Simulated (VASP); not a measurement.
# BaFeO3 (Pm-3m) in VASP: single point with PBEsol+U

Aim: the single point of BaFeO3 with PBEsol+U.

Program: VASP 6.6.1. These are calculated values, not measurements. Logs are shortened: lines on timing, memory, paths and dates and some standing lists are left out, and cuts for length are marked.

### Step 1. Starting point

The structure is cubic, space group Pm-3m (No. 221). The conventional cell has a = 3.958 Å, b = 3.958 Å, c = 3.958 Å, α = 90.00°, β = 90.00°, γ = 90.00°. Fe (site symmetry m-3m) is surrounded by 6 O at 1.98 Å. O (site symmetry 4/mmm) is surrounded by 2 Fe at 1.98 Å. Ba (site symmetry m-3m) has 12 O at 2.80 Å as nearest neighbours.

The cell was built by a generator and needn't be a form met in nature.

### Step 2. Single point, PBEsol+U, collinear spin, typed start

INCAR

```
PREC = Accurate ; ENCUT = 520
EDIFF = 1E-6 ; ISMEAR = -1
SIGMA = 0.0202 ; LREAL = False
LASPH = True ; NELM = 150
ALGO = Normal ; ISIF = 2
LWAVE = False ; LCHARG = False
ISPIN = 2 ; MAGMOM = 3.5 0 0 0 0
LORBIT = 11 ; LMAXMIX = 4
LDAU = True ; LDAUTYPE = 2
LDAUL = 2 -1 -1 ; LDAUU = 1.61 0 0
LDAUJ = 0 0 0 ; LDAUPRINT = 1
GGA = PS ; NBANDS = 30
```

KPOINTS

```
regular mesh
0
Gamma
  5 5 5
```

POSCAR

```
BaFeO3
1.0
    3.9576076700      0.0000000000      0.0000000000
    0.0000000000      3.9576076700      0.0000000000
    0.0000000000      0.0000000000      3.9576076700
Fe O Ba
1 3 1
Direct
    0.0000000000      0.0000000000      0.0000000000
    0.5000000000      0.0000000000      0.0000000000
    0.0000000000      0.5000000000      0.0000000000
    0.0000000000      0.0000000000      0.5000000000
    0.5000000000      0.5000000000      0.5000000000
```

Potentials or basis: VASP PAW PBE potentials, release 64 (Fe, O, Ba_sv).

On the command line:

```console
$ cat potpaw_PBE.64/Fe/POTCAR potpaw_PBE.64/O/POTCAR potpaw_PBE.64/Ba_sv/POTCAR > POTCAR
$ mpirun -np 1 vasp_std > vasp.out
```

OUTCAR:

```text
PREC = Accurate
   ENCUT = 520
   EDIFF = 1E-6
   ISMEAR = -1
   LREAL = False
   LASPH = True
   NELM = 150
   ISIF = 2
   ISPIN = 2
   LORBIT = 11
   GGA = PS

 ion  position               nearest neighbor table
   1  0.000  0.000  0.000-   2 1.98   3 1.98   4 1.98   4 1.98   3 1.98   2 1.98   5 3.43   5 3.43
                             5 3.43   5 3.43   5 3.43   5 3.43   5 3.43   5 3.43
   2  0.500  0.000  0.000-   1 1.98   1 1.98   5 2.80   5 2.80   5 2.80   5 2.80
   3  0.000  0.500  0.000-   1 1.98   1 1.98   5 2.80   5 2.80   5 2.80   5 2.80
   4  0.000  0.000  0.500-   1 1.98   1 1.98   5 2.80   5 2.80   5 2.80   5 2.80
   5  0.500  0.500  0.500-   2 2.80   3 2.80   4 2.80   2 2.80   3 2.80   2 2.80   4 2.80   2 2.80
                             3 2.80   4 2.80   3 2.80   4 2.80   1 3.43   1 3.43   1 3.43   1 3.43

  LATTYP: Found a simple cubic cell.
 ALAT       =     3.9576076700

  Lattice vectors:

 A1 = (   3.9576076700,   0.0000000000,   0.0000000000)
 A2 = (   0.0000000000,   3.9576076700,   0.0000000000)
 A3 = (   0.0000000000,   0.0000000000,   3.9576076700)

Analysis of symmetry for initial positions (statically):
=====================================================================
 Subroutine PRICEL returns:
 Original cell was already a primitive cell.

 Routine SETGRP: Setting up the symmetry group for a
 simple cubic supercell.

 Subroutine GETGRP returns: Found 48 space group operations
 (whereof 48 operations were pure point group operations)
 out of a pool of 48 trial point group operations.

The static configuration has the point symmetry O_h .

Analysis of symmetry for dynamics (positions and initial velocities):
=====================================================================
 Subroutine PRICEL returns:
 Original cell was already a primitive cell.

 Routine SETGRP: Setting up the symmetry group for a
 simple cubic supercell.

 Subroutine GETGRP returns: Found 48 space group operations
 (whereof 48 operations were pure point group operations)
 out of a pool of 48 trial point group operations.

The dynamic configuration has the point symmetry O_h .

Analysis of structural, dynamic, and magnetic symmetry:
=====================================================================
 Subroutine PRICEL returns:
 Original cell was already a primitive cell.

 Routine SETGRP: Setting up the symmetry group for a
 simple cubic supercell.

 Subroutine GETGRP returns: Found 48 space group operations
 (whereof 48 operations were pure point group operations)
 out of a pool of 48 trial point group operations.

The overall configuration has the point symmetry O_h .

 Subroutine INISYM returns: Found 48 space group operations
 (whereof 48 operations are pure point group operations),
 and found     1 'primitive' translations

----------------------------------------------------------------------------------------

                                     Primitive cell

  volume of cell :      61.9867

  direct lattice vectors                    reciprocal lattice vectors
     3.957607670  0.000000000  0.000000000     0.252677901  0.000000000  0.000000000
     0.000000000  3.957607670  0.000000000     0.000000000  0.252677901  0.000000000
     0.000000000  0.000000000  3.957607670     0.000000000  0.000000000  0.252677901

  length of vectors
     3.957607670  3.957607670  3.957607670     0.252677901  0.252677901  0.252677901

  position of ions in fractional coordinates (direct lattice)
     0.000000000  0.000000000  0.000000000
     0.500000000  0.000000000  0.000000000
     0.000000000  0.500000000  0.000000000
     0.000000000  0.000000000  0.500000000
     0.500000000  0.500000000  0.500000000

  ion indices of the primitive-cell ions
   primitive index   ion index
                 1           1
[... 83 lines left out ...]
  Fermi-wavevector in a.u.,A,eV,Ry     =   1.365871  2.581121 25.383067  1.865603
  Thomas-Fermi vector in A             =   2.492061
   LORBIT       =     11    0 simple, 1 ext, 2 COOP (PROOUT), +10 PAW based schemes
 LDA+U is selected, type is set to LDAUTYPE =  2
   angular momentum for each species LDAUL =     2   -1   -1
   U (eV)           for each species LDAUU =   1.6  0.0  0.0
   J (eV)           for each species LDAUJ =   0.0  0.0  0.0
   GGA     = PS    functional components
   LHFCALC =     F    Hartree Fock is set to
   AEXX    =    0.0000 exact exchange contribution
   IVDW    =     0    specifies the selected vdW correction
   LEPSILON=     F    determine dielectric tensor
   LRPA    =     F    only Hartree local field effects (RPA)
 spin polarized calculation
  energy-cutoff  :      520.00
  volume of cell :       61.99
 maximum number of plane-waves:      1743
 NGX is ok and might be reduce to    30
   NGX = 15   NGY = 15   NGZ = 15

atom =   1  type =  1  l = 2

 onsite density matrix

spin component  1

  0.9740  0.0000 -0.0000 -0.0000 -0.0000
  0.0000  0.9740 -0.0000  0.0000  0.0000
 -0.0000 -0.0000  0.8417  0.0000  0.0000
 -0.0000  0.0000  0.0000  0.9740 -0.0000
 -0.0000  0.0000  0.0000 -0.0000  0.8417

spin component  2

  0.2316 -0.0000  0.0000  0.0000  0.0000
 -0.0000  0.2316  0.0000 -0.0000 -0.0000
  0.0000  0.0000  0.3180 -0.0000  0.0000
  0.0000 -0.0000 -0.0000  0.2316  0.0000
  0.0000 -0.0000  0.0000  0.0000  0.3180

 occupancies and eigenvectors

  o =  0.2316  v =  0.0000  0.0000  0.0000  0.0000  0.0000  0.0000  0.9996  0.0000 -0.0294  0.0000      0.0000  0.0000  0.0000  0.0000  0.0000  0.0000  0.0000  0.0000  0.0000  0.0000
  o =  0.2316  v =  0.0000  0.0000  0.0000  0.0000  0.0000  0.0000 -0.0294  0.0000 -0.9996  0.0000      0.0000  0.0000  0.0000  0.0000  0.0000  0.0000  0.0000  0.0000  0.0000  0.0000
  o =  0.2316  v =  0.0000  0.0000  0.0000  0.0000  0.0000  1.0000  0.0000  0.0000  0.0000  0.0000      0.0000  0.0000  0.0000  0.0000  0.0000  0.0000  0.0000  0.0000  0.0000  0.0000
  o =  0.3180  v =  0.0000  0.0000  0.0000  0.0000  0.0000  0.0000 -0.0000  0.9995  0.0000 -0.0315      0.0000  0.0000  0.0000  0.0000  0.0000  0.0000  0.0000  0.0000  0.0000  0.0000
  o =  0.3180  v =  0.0000  0.0000  0.0000  0.0000  0.0000  0.0000  0.0000 -0.0315 -0.0000 -0.9995      0.0000  0.0000  0.0000  0.0000  0.0000  0.0000  0.0000  0.0000  0.0000  0.0000
  o =  0.8417  v =  0.0000 -0.0000  0.9996  0.0000  0.0284  0.0000  0.0000  0.0000  0.0000  0.0000      0.0000  0.0000  0.0000  0.0000  0.0000  0.0000  0.0000  0.0000  0.0000  0.0000
  o =  0.8417  v =  0.0000  0.0000  0.0284  0.0000 -0.9996  0.0000  0.0000  0.0000  0.0000  0.0000      0.0000  0.0000  0.0000  0.0000  0.0000  0.0000  0.0000  0.0000  0.0000  0.0000
  o =  0.9740  v =  1.0000  0.0000  0.0000  0.0000  0.0000  0.0000  0.0000  0.0000  0.0000  0.0000      0.0000  0.0000  0.0000  0.0000  0.0000  0.0000  0.0000  0.0000  0.0000  0.0000
  o =  0.9740  v =  0.0000 -0.0301  0.0000 -0.9995 -0.0000  0.0000  0.0000  0.0000  0.0000  0.0000      0.0000  0.0000  0.0000  0.0000  0.0000  0.0000  0.0000  0.0000  0.0000  0.0000
  o =  0.9740  v =  0.0000 -0.9995 -0.0000  0.0301 -0.0000  0.0000  0.0000  0.0000  0.0000  0.0000      0.0000  0.0000  0.0000  0.0000  0.0000  0.0000  0.0000  0.0000  0.0000  0.0000

 number of electron      35.9999994 magnetization       3.8334784

 Free energy of the ion-electron system (eV)
  ---------------------------------------------------
  ext. energy  EPLUGINS =         0.00000000
  ---------------------------------------------------
  free energy    TOTEN  =       -35.26815657 eV

  energy without entropy =      -35.26308186  energy(sigma->0) =      -35.26561922

 E-fermi :   2.9851     XC(G=0): -11.5813

 val. band max:        2.9661325952   @ k =   0.2000   0.2000   0.2000
 cond. band min:       2.9893961918   @ k =   0.4000   0.0000   0.0000
 fundamental gap:      0.0232635966
 Fermi energy:         2.9851406936

 spin component 1

 k-point     1 :       0.0000    0.0000    0.0000
  band No.  band energies     occupation
      1     -21.8904      1.00000
      2     -14.7277      1.00000
      3     -13.7261      1.00000
      4     -13.7261      1.00000
      5      -7.1055      1.00000
      6      -7.1055      1.00000
[... 319 lines left out ...]
     29      16.8866      0.00000
     30      18.1152      0.00000
 Fermi energy:         2.9851406936

 spin component 2

 k-point     1 :       0.0000    0.0000    0.0000
  band No.  band energies     occupation
      1     -21.8724      1.00000
      2     -14.4913      1.00000
      3     -13.3910      1.00000
      4     -13.3910      1.00000
      5      -7.0745      1.00000
      6      -7.0745      1.00000
[... 319 lines left out ...]
     29      17.3859      0.00000
     30      18.5171      0.00000

------------------------ aborting loop because EDIFF is reached ----------------------------------------

  FORCE on cell =-STRESS in cart. coord.  units (eV):
  Direction    XX          YY          ZZ          XY          YZ          ZX
  --------------------------------------------------------------------------------------
  -------------------------------------------------------------------------------------
  Total       -1.4755042     -1.4755042     -1.4755042      0.0000000      0.0000000     -0.0000000
  in kB      -38.1375516    -38.1375516    -38.1375516      0.0000000      0.0000000     -0.0000000
  external PRESSURE =     -38.1375516 kB  Pullay stress =       0.0000000 kB

 VOLUME and BASIS-vectors are now :
 -----------------------------------------------------------------------------
  energy-cutoff  :      520.00
  volume of cell :       61.99
      direct lattice vectors                 reciprocal lattice vectors
     3.957607670  0.000000000  0.000000000     0.252677901  0.000000000  0.000000000
     0.000000000  3.957607670  0.000000000     0.000000000  0.252677901  0.000000000
     0.000000000  0.000000000  3.957607670     0.000000000  0.000000000  0.252677901

 POSITION                                       TOTAL-FORCE (eV/Angst)
 -----------------------------------------------------------------------------------
      0.00000      0.00000      0.00000         0.000000      0.000000      0.000000
      1.97880      0.00000      0.00000         0.000000      0.000000      0.000000
      0.00000      1.97880      0.00000         0.000000      0.000000      0.000000
      0.00000      0.00000      1.97880         0.000000      0.000000      0.000000
      1.97880      1.97880      1.97880         0.000000      0.000000      0.000000
 -----------------------------------------------------------------------------------
    total drift:                                0.000000     -0.000000      0.000000

  FREE ENERGIE OF THE ION-ELECTRON SYSTEM (eV)
  ---------------------------------------------------
  free  energy   TOTEN  =       -35.2681565704 eV

  energy  without entropy=      -35.2630818624  energy(sigma->0) =      -35.26561922

 total charge

# of ion       s       p       d       tot
------------------------------------------
    1        0.395   0.596   5.910   6.902
    2        1.564   3.379   0.000   4.943
    3        1.564   3.379   0.000   4.943
    4        1.564   3.379   0.000   4.943
    5        2.004   5.634   0.346   7.984
--------------------------------------------------
tot          7.091  16.369   6.256  29.716

 magnetization (x)

# of ion       s       p       d       tot
------------------------------------------
    1        0.023   0.018   3.275   3.317
    2        0.010   0.110   0.000   0.120
    3        0.010   0.110   0.000   0.120
    4        0.010   0.110   0.000   0.120
    5        0.002   0.008   0.007   0.017
--------------------------------------------------
tot          0.055   0.355   3.282   3.692
```

It took 22 s on 1 thread of Intel Xeon 6975P-C (Granite Rapids), shared host; peak memory 0.2 GiB.

What came out:

```yaml
Free_energy: -35.2682 eV
Pressure: -3.8 GPa
Band_gap_on_the_k_mesh: none (metal or under the smearing width)
Net_moment: 3.83 μB per cell
Site_moments: Fe +3.32; O +0.12; Ba +0.02 μB
Valence_electrons_inside_the_program's_atomic_spheres: Fe 6.90; O 4.94; Ba 7.98
```

Eigenvalues of the final occupation matrices:
| site | spin | trace | eigenvalues |
| --- | --- | --- | --- |
| site 1 d | 1 | 4.61 | 0.84 0.84 0.97 0.97 0.97 |
| site 1 d | 2 | 1.33 | 0.23 0.23 0.23 0.32 0.32 |

Caveat: the PAW data sets were made with another functional, which shifts forces and pressure a little; a cell with one magnetic atom can't hold antiferromagnetic order, which such compounds often take.
